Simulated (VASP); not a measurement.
# KH in VASP 6.6.1, single-point calculation

INCAR

```
SIGMA = 0.02
NBANDS = 12
LASPH = .TRUE.
ISIF = 2
EDIFF = 1E-7
GGA = PE
LCHARG = .FALSE.
ENCUT = 45
PREC = Accurate
IBRION = -1
LWAVE = .FALSE.
NELM = 62
NSW = 0
ISMEAR = -1
LREAL = .FALSE.
```

KPOINTS

```
KPOINTS created by Atomic Simulation Environment
0
Gamma
8 8 8
0 0 0
```

POSCAR

```
K  H
 1.0000000000000000
     0.0000000000000000    3.0772219966000001    3.0772219966000001
     3.0772219966000001    0.0000000000000000    3.0772219966000001
     3.0772219966000001    3.0772219966000001    0.0000000000000000
 K   H
   1   1
Cartesian
  0.0000000000000000  0.0000000000000000  0.0000000000000000
  1.5386109983000000  1.5386109983000000  1.5386109983000000
```

The recommended PBE PAW datasets give the neutral cell 10 valence electrons.

Command

```
mpirun -np 1 vasp_std
```

OSZICAR

```
N       E                     dE             d eps       ncg     rms          rms(c)
DAV:   1    -0.791125599295E+01   -0.79113E+01   -0.81876E+02   876   0.119E+02
DAV:   2    -0.122655882135E+02   -0.43543E+01   -0.42935E+01   836   0.287E+01
DAV:   3    -0.122868703200E+02   -0.21282E-01   -0.21282E-01   772   0.160E+00
DAV:   4    -0.122868718603E+02   -0.15403E-05   -0.15404E-05   836   0.159E-02
DAV:   5    -0.122868718606E+02   -0.29934E-09   -0.21986E-09   676   0.175E-04    0.345E+02
DAV:   6     0.149182489648E+02    0.27205E+02   -0.14151E+01   768   0.199E+01    0.243E+02
DAV:   7     0.264252452494E+02    0.11507E+02   -0.19064E+01   772   0.263E+01    0.591E+01
DAV:   8     0.268324618354E+02    0.40722E+00   -0.11285E+00   720   0.486E+00    0.332E+00
DAV:   9     0.268135707725E+02   -0.18891E-01   -0.16255E-02   812   0.422E-01    0.106E+00
DAV:  10     0.268096226010E+02   -0.39482E-02   -0.13788E-03   788   0.127E-01    0.187E-01
DAV:  11     0.268091382730E+02   -0.48433E-03   -0.26402E-04   792   0.539E-02    0.334E-02
DAV:  12     0.268091361307E+02   -0.21423E-05   -0.12673E-05   760   0.123E-02    0.209E-02
DAV:  13     0.268091360307E+02   -0.99946E-07   -0.19041E-06   780   0.401E-03    0.195E-03
DAV:  14     0.268091336433E+02   -0.23874E-05   -0.23859E-08   720   0.511E-04    0.211E-04
DAV:  15     0.268091322616E+02   -0.13816E-05   -0.44644E-09   420   0.265E-04    0.559E-05
DAV:  16     0.268091322080E+02   -0.53657E-07   -0.17009E-10   352   0.430E-05
   1 F= 0.26809132E+02 E0= 0.26809132E+02  d E =-.436520E-13
```

It converged. Results: gap between bands v and c on the k mesh 2.19 eV; least direct gap on the k mesh 2.23 eV; pressure -286.5 GPa. Band v is the last that the valence electrons fill when counted band by band, and c is the next.

Q: Find the fault in these files.

A: Cutoff far too low. On sound settings PBE gives a gap of 3.68 eV on its mesh and a pressure of 0.3 GPa for the intended cell. This run's energy (σ→0) differs from it by 15755 meV an atom.

The VASP run behind this (2 atoms in its input) took 3.5 s of wall time on one MPI rank of Intel Xeon Platinum 8488C. The host was shared, so the time is rough.
